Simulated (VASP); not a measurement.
# 1T-PbI2 monolayer and its bilayer, part 3 of 8

What are the lattice, gap and band positions of 1T-PbI2 monolayer, and what does a second sheet change?

VASP 6.6.1, plane waves and PAW; the level of theory is named at each step.

So far, gap on the k-mesh (eV): step 2 (relaxing the monolayer) 2.94.

### Step 4. Vacuum level and density of states

Level of this step: r2SCAN with rVV10; plane waves and PAW (Pb, I) (VASP).

A static run writes the electrostatic potential without exchange and correlation (LVHAR), which is flat in the vacuum and gives the level to count from. The dipole correction cancels the field that unlike faces would set up across the vacuum.

Input file INCAR:

```
SYSTEM = PbI2
PREC = Normal
ENCUT = 350
EDIFF = 1E-06
NELM = 120
ISMEAR = 0
SIGMA = 0.03
LREAL = .FALSE.
ALGO = Normal
METAGGA = R2SCAN
LUSE_VDW = .TRUE.
IVDW_NL = 2
BPARAM = 11.95
CPARAM = 0.0093
LASPH = .TRUE.
NBANDS = 15
LORBIT = 11
LWAVE = .FALSE.
LCHARG = .TRUE.
IDIPOL = 3
LDIPOL = .TRUE.
DIPOL = 0.5 0.5 0.5
LVHAR = .TRUE.
LVACPOTAV = .TRUE.
NEDOS = 1500
LELF = .TRUE.
```

Input file POSCAR:

```
PbI2
1.0
    4.5559519000      0.0000000000      0.0000000000
   -2.2779759500      3.9455700838      0.0000000000
    0.0000000000      0.0000000000     22.0000000000
Pb I
1 2
Direct
    0.0000000000      0.0000000000      0.5000000000
    0.3333333333      0.6666666667      0.4143134341
    0.6666666667      0.3333333333      0.5856865659
```

Input file KPOINTS:

```
Automatic mesh
0
Gamma
9 9 1
0 0 0
```

Input file KPOINTS_OPT:

```
Line mode
14
Line-mode
Reciprocal
  0.00000000   0.00000000   0.00000000 GAMMA
  0.50000000   0.00000000   0.00000000 M

  0.50000000   0.00000000   0.00000000 M
  0.33333333   0.33333333   0.00000000 K

  0.33333333   0.33333333   0.00000000 K
  0.00000000   0.00000000   0.00000000 GAMMA
```

The projector-augmented-wave data sets are Pb and I (PBE family, release 64).

On the command line:

```bash
$ mpirun -np 4 vasp_std
```

The log of the run:

```text
[banner, memory and clock lines left out]
running    4 mpi-ranks, on    1 nodes
 distrk:  each k-point on    4 cores,    1 groups
 distr:  one band on    1 cores,    4 groups

 POSCAR found type information on POSCAR PbI
 POSCAR found :  2 types and       3 ions
 [... a notice as in an earlier step ...]

 [... a notice as in an earlier step ...]

 LDA part: xc-table for (None), standard interpolation
|                                                                             |
|           W    W    AA    RRRRR   N    N  II  N    N   GGGG   !!!           |
|           W    W   A  A   R    R  NN   N  II  NN   N  G    G  !!!           |
|           W    W  A    A  R    R  N N  N  II  N N  N  G       !!!           |
|           W WW W  AAAAAA  RRRRR   N  N N  II  N  N N  G  GGG   !            |
|           WW  WW  A    A  R   R   N   NN  II  N   NN  G    G                |
|           W    W  A    A  R    R  N    N  II  N    N   GGGG   !!!           |
|                                                                             |
|     The number of bands has been changed from the values supplied in        |
|     The orbitals not found in the WAVECAR file will be initialized with     |
|     random numbers, which is usually adequate. For correlated               |
|     calculations, however, you should redo the groundstate calculation.     |
|     I found NBANDS = 15. Now, NBANDS = 16.                                  |
|                                                                             |

 POSCAR, INCAR and KPOINTS ok, starting setup
 FFT: planning ... GRIDC
 FFT: planning ... GRID_SOFT
 FFT: planning ... GRID
 WAVECAR not read
 entering main loop
       N       E                     dE             d eps       ncg     rms          rms(c)
Total rVV10 correction in eV:      0.9174994    31.9079078
DAV:   1     0.692179552187E+01    0.69218E+01   -0.41074E+03   384   0.549E+02
DAV:   2    -0.950925020412E+02   -0.10201E+03   -0.96958E+02   560   0.115E+02
DAV:   3    -0.108952470532E+03   -0.13860E+02   -0.13765E+02   440   0.507E+01
DAV:   4    -0.109354621494E+03   -0.40215E+00   -0.40191E+00   552   0.110E+01
DAV:   5    -0.109361320801E+03   -0.66993E-02   -0.66992E-02   568   0.155E+00    0.813E+00
Total rVV10 correction in eV:      0.9252031    31.9084772
DAV:   6    -0.106713658721E+03    0.26477E+01   -0.78980E-01   544   0.500E+00    0.660E+00
Total rVV10 correction in eV:      0.9398744    31.9091481
DAV:   7    -0.106789964511E+03   -0.76306E-01   -0.47999E-01   528   0.340E+00    0.115E+00
Total rVV10 correction in eV:      0.9351158    31.9085487
DAV:   8    -0.106756642192E+03    0.33322E-01   -0.82471E-02   416   0.169E+00    0.158E+00
Total rVV10 correction in eV:      0.9341459    31.9086105
DAV:   9    -0.106756980488E+03   -0.33830E-03   -0.91590E-03   432   0.516E-01    0.218E+00
Total rVV10 correction in eV:      0.9372069    31.9084786
DAV:  10    -0.106757337130E+03   -0.35664E-03   -0.10000E-02   456   0.652E-01    0.206E+00
Total rVV10 correction in eV:      0.9357634    31.9084413
DAV:  11    -0.106757775968E+03   -0.43884E-03   -0.18483E-03   408   0.291E-01    0.604E-01
Total rVV10 correction in eV:      0.9358637    31.9084089
DAV:  12    -0.106757819220E+03   -0.43252E-04   -0.57194E-05   408   0.459E-02    0.561E-01
Total rVV10 correction in eV:      0.9359085    31.9082700
DAV:  13    -0.106757952131E+03   -0.13291E-03   -0.11679E-04   408   0.595E-02    0.203E-01
Total rVV10 correction in eV:      0.9358945    31.9082154
DAV:  14    -0.106757988780E+03   -0.36649E-04   -0.25849E-05   496   0.304E-02    0.848E-02
Total rVV10 correction in eV:      0.9359036    31.9081802
DAV:  15    -0.106758027979E+03   -0.39199E-04   -0.44417E-06   400   0.191E-02    0.750E-02
Total rVV10 correction in eV:      0.9359308    31.9080534
DAV:  16    -0.106758123907E+03   -0.95928E-04   -0.18074E-05   464   0.312E-02    0.157E-02
Total rVV10 correction in eV:      0.9359342    31.9080389
DAV:  17    -0.106758135199E+03   -0.11291E-04   -0.11056E-06   424   0.857E-03    0.117E-02
Total rVV10 correction in eV:      0.9359505    31.9079895
DAV:  18    -0.106758165787E+03   -0.30588E-04   -0.19681E-06   456   0.117E-02    0.352E-03
Total rVV10 correction in eV:      0.9359648    31.9079191
DAV:  19    -0.106758231161E+03   -0.65375E-04   -0.64301E-06   488   0.148E-02    0.366E-03
Total rVV10 correction in eV:      0.9359634    31.9079072
DAV:  20    -0.106758246945E+03   -0.15784E-04   -0.79007E-07   424   0.529E-03    0.234E-03
Total rVV10 correction in eV:      0.9359608    31.9079061
DAV:  21    -0.106758247951E+03   -0.10054E-05   -0.69394E-08   456   0.215E-03    0.494E-04
Total rVV10 correction in eV:      0.9359607    31.9079044
DAV:  22    -0.106758248114E+03   -0.16330E-06   -0.23450E-08   360   0.131E-03
|                                                                             |
|           W    W    AA    RRRRR   N    N  II  N    N   GGGG   !!!           |
|           W    W   A  A   R    R  NN   N  II  NN   N  G    G  !!!           |
|           W    W  A    A  R    R  N N  N  II  N N  N  G       !!!           |
|           W WW W  AAAAAA  RRRRR   N  N N  II  N  N N  G  GGG   !            |
|           WW  WW  A    A  R   R   N   NN  II  N   NN  G    G                |
|           W    W  A    A  R    R  N    N  II  N    N   GGGG   !!!           |
|                                                                             |
|     Did not find any points to average over, which means that no vacuum     |
|     field-free region was found. Please increase the size of  your cell     |
|     in the dimension of the dipole correction to obtain accurate            |
|     workfunction values.                                                    |
|                                                                             |

Total rVV10 correction in eV:      0.9359608    31.9079037
Total rVV10 correction in eV:      0.9359608    31.9079039
   1 F= -.10675825E+03 E0= -.10675825E+03  d E =-.996551E-12
 Start KPOINTS_OPT (optional k-point list driver)
k-point batch [1-12\42]
       N       E                     dE             ncg
DAV:   1    -0.328520665828E+03   -0.21276E+04      384
DAV:   2    -0.159004517798E+04   -0.12615E+04      632
DAV:   3    -0.174883280224E+04   -0.15879E+03      480
DAV:   4    -0.175255675613E+04   -0.37240E+01      528
DAV:   5    -0.175262084930E+04   -0.64093E-01      600
DAV:   6    -0.175262147049E+04   -0.62120E-03      576
DAV:   7    -0.175262148249E+04   -0.12001E-04      576
DAV:   8    -0.175262148260E+04   -0.10711E-06      408
[...]
k-point batch [37-42\42]
       N       E                     dE             ncg
DAV:   1     0.167376043948E+04   -0.43151E+03      192
DAV:   2     0.106937919274E+04   -0.60438E+03      304
DAV:   3     0.986273873512E+03   -0.83105E+02      208
DAV:   4     0.984271122932E+03   -0.20028E+01      320
DAV:   5     0.984249742316E+03   -0.21381E-01      264
DAV:   6     0.984249129738E+03   -0.61258E-03      328
DAV:   7     0.984249125197E+03   -0.45417E-05      280
DAV:   8     0.984249125146E+03   -0.50495E-07      240
```

The job ended after 2.9 min (4 MPI ranks of Intel Xeon Platinum 8259CL at 2.50GHz (Skylake/Cascade Lake), shared host; peak memory 0.96 GiB).

Parts of OUTCAR (step 4):

```text
The static configuration has the point symmetry D_3d.

 Found     12 irreducible k-points:

   k-points           NKPTS =     12   k-points in BZ     NKDIM =     12   number of bands    NBANDS=     16

   NELECT =      18.0000    total number of electrons

 E-fermi :  -3.8665

 k-point     1 :       0.0000    0.0000    0.0000
  band No.  band energies     occupation
    ...
      5      -4.8484      2.00000
      6      -4.8484      2.00000
      7      -4.6164      2.00000
      8      -4.6164      2.00000
      9      -4.3749      2.00000
     10      -1.0595      0.00000
     11      -0.1963      0.00000
     12      -0.1963      0.00000
     13       2.3311      0.00000
     14       2.5825      0.00000
    ...

 k-point     2 :       0.1111   -0.0000    0.0000
  band No.  band energies     occupation
    ...
      5      -5.1717      2.00000
      6      -5.0108      2.00000
      7      -4.8972      2.00000
      8      -4.5922      2.00000
      9      -4.0895      2.00000
     10      -0.7315      0.00000
     11      -0.2224      0.00000
     12      -0.0771      0.00000
     13       2.5429      0.00000
     14       2.6387      0.00000
    ...

  Total       -0.0371780     -0.0371780     -0.0523457     -0.0000000      0.0000000      0.0000000
  in kB       -0.1506207     -0.1506207     -0.2120704     -0.0000000      0.0000000      0.0000000
  external PRESSURE =      -0.1711040 kB  Pullay stress =       0.0000000 kB

 POSITION                                       TOTAL-FORCE (eV/Angst)
 -----------------------------------------------------------------------------------
      0.00000      0.00000     11.00000         0.000000      0.000000      0.000000
     -0.00000      2.63038      9.11490        -0.000000     -0.000000      0.007857
      2.27798      1.31519     12.88510         0.000000      0.000000     -0.007857
 -----------------------------------------------------------------------------------
    total drift:                                0.000000      0.000000     -0.000000

  FREE ENERGIE OF THE ION-ELECTRON SYSTEM (eV)
  ---------------------------------------------------
  free  energy   TOTEN  =      -106.7582481142 eV

  energy  without entropy=     -106.7582481141  energy(sigma->0) =     -106.75824811

 vacuum level on the upper side and lower side of the slab         2.613         2.613

[... 10 parts as in an earlier step ...]

[... 4 further parts left out ...]
```

Numbers from this step:

| Item | Value |
| --- | --- |
| electronic cycles | 22 |
| Fermi energy | -3.866 eV |
| least gap on mesh and path | 2.944 eV |
| least direct gap on mesh and path | 3.294 eV |
| vacuum levels | 2.613, 2.613 eV |
| ionisation potentials of the upper and lower face | 6.617, 6.617 eV |
| electron affinities of the upper and lower face | 3.673, 3.673 eV |

Electronic bands along the path, in eV, zero at the valence-band top; v1 is the highest filled band, c1 the lowest empty one:

```csv
point,v4,v3,v2,v1,c1,c2,c3,c4
Γ,-0.84,-0.61,-0.61,-0.37,2.94,3.81,3.81,6.33
0.46 of the way,-1.32,-1.03,-0.62,-0.09,3.50,4.19,4.30,6.66
M,-1.73,-0.98,-0.75,-0.62,3.65,4.43,4.59,6.07
0.54 of the way,-1.98,-1.02,-0.96,-0.26,4.15,4.27,4.70,6.66
K,-2.28,-1.02,-1.02,-0.18,4.28,4.28,4.93,7.74
0.46 of the way,-1.43,-1.06,-0.82,-0.06,3.94,4.13,4.48,6.83
Γ,-0.84,-0.61,-0.61,-0.37,2.94,3.81,3.81,6.33
```

Of the projections kept (Pb, I), the largest for each band there; the rest of the weight can lie on other orbitals:

```csv
point,v4,v3,v2,v1,c1,c2,c3,c4
Γ,I 0.85,I 0.96,I 0.96,I 0.76,Pb 0.80,Pb 0.85,Pb 0.85,I 0.63
M,I 0.74,I 0.94,I 0.96,I 0.79,Pb 0.66,Pb 0.72,Pb 0.66,Pb 0.51
K,I 0.71,I 0.96,I 0.96,I 0.79,Pb 0.64,Pb 0.64,Pb 0.69,I 0.68
Γ,I 0.85,I 0.96,I 0.96,I 0.76,Pb 0.80,Pb 0.85,Pb 0.85,I 0.63
```

Zero at the Fermi level. Table of planar average of the electrostatic potential by height:

```csv
height (Å),planar average of the electrostatic potential (eV)
0,6.48
1,6.48
2,6.48
3,6.48
4,6.48
5,6.48
6,6.48
7,6.40
8,4.89
9,-7.69
10,-0.753
11,-3.66
12,-0.753
13,-7.69
14,4.89
15,6.40
16,6.48
17,6.48
18,6.48
19,6.48
20,6.48
21,6.48
```

Density of states in the PAW spheres, an atom over height of the layer and energy from the Fermi level.

Ten even steps from '0' (0.00 states/eV) to '9' (2.41 states/eV), each cell a mean:
```
000
000
323
404
717
212
424
212
212
000
000
000
000
000
000
000
000
000
000
050
090
000
```
Columns: height of the layer (Å) from 9.1 to 12.9; rows upwards: energy from the Fermi level (eV) from -7.9 to 0.5.

Valence density in the ca plane at fractional y = 0.000, with atoms of Pb within 0.2 Å of it. It is the smooth field of the valence electrons, not physical close to the nuclei.

Values in e/Å³, 7 rows by 16 columns, each cell a mean:
```
0.00 0.00 0.00 0.00 0.00 0.00 0.01 0.07 0.21 0.21 0.10 0.02 0.00 0.00 0.00 0.00
0.00 0.00 0.00 0.00 0.00 0.01 0.04 0.09 0.15 0.16 0.10 0.05 0.01 0.00 0.00 0.00
0.00 0.00 0.00 0.00 0.00 0.01 0.10 0.17 0.08 0.07 0.16 0.13 0.02 0.00 0.00 0.00
0.00 0.00 0.00 0.00 0.00 0.02 0.14 0.22 0.08 0.06 0.20 0.17 0.03 0.00 0.00 0.00
0.00 0.00 0.00 0.00 0.00 0.01 0.08 0.14 0.10 0.09 0.14 0.10 0.02 0.00 0.00 0.00
0.00 0.00 0.00 0.00 0.00 0.00 0.03 0.08 0.18 0.19 0.09 0.04 0.01 0.00 0.00 0.00
0.00 0.00 0.00 0.00 0.00 0.00 0.01 0.07 0.21 0.21 0.10 0.02 0.00 0.00 0.00 0.00
```
Columns run along c (16.0 Å, from fractional 0.09 to 0.82 of the cell), rows up along a (4.6 Å). Atoms in or near the plane, at fractional coordinates: Pb at (0.50, 0.00).

ELF in the ca plane at fractional y = 0.000, with atoms of Pb within 0.2 Å of it. It is the smooth field of the valence electrons, not physical close to the nuclei.

Ten even steps from '0' (0.00) to '9' (0.99), each cell a mean:
```
00000000000000000000149999996100000000000000
00000000000000000000127999973100000000000000
00000000000000001233223688632233210000000000
00000000000000024566642223224566542100000000
00000000000000135778764200146787764200000000
00000000000000246788875200257888764210000000
00000000000000246788875200147888764210000000
00000000000000135677763111135777653100000000
00000000000000012455432356422455431000000000
00000000000000000111125899852111100000000000
00000000000000000000038999984100000000000000
00000000000000000000159999996100000000000000
```
Columns run along c (16.0 Å, from fractional 0.09 to 0.82 of the cell), rows up along a (4.6 Å). Atoms in or near the plane, at fractional coordinates: Pb at (0.50, 0.00).

The map of layer states is cut here 0.5 eV above the Fermi level, so it leaves out the states above that.

The vacuum level lies 6.62 eV above the highest filled level at the upper face; both faces agree, as the slab has next to no dipole.

The program warns that it found no field-free vacuum at its default tolerance, so these levels carry more doubt.

(Continued in part 4 of 8.)

[Lines on the potential files, build, host, timing and source positions are cut from VASP's logs without a mark.]

[Logs are printed without paths, hosts, clocks, repeated set-up lines and the standing remarks that a program may print on its own settings, such as how far it seeks lower states.]

[Hosts, paths, dates, database ids (printed as entryN), source tags and the programs' standing remarks are cut or masked in the printed files.]

[Runs that stopped without an error message from VASP are left out.]

[In band tables of VASP the shares of atoms and orbitals are scaled to a sum of 1 inside the atoms' spheres.]
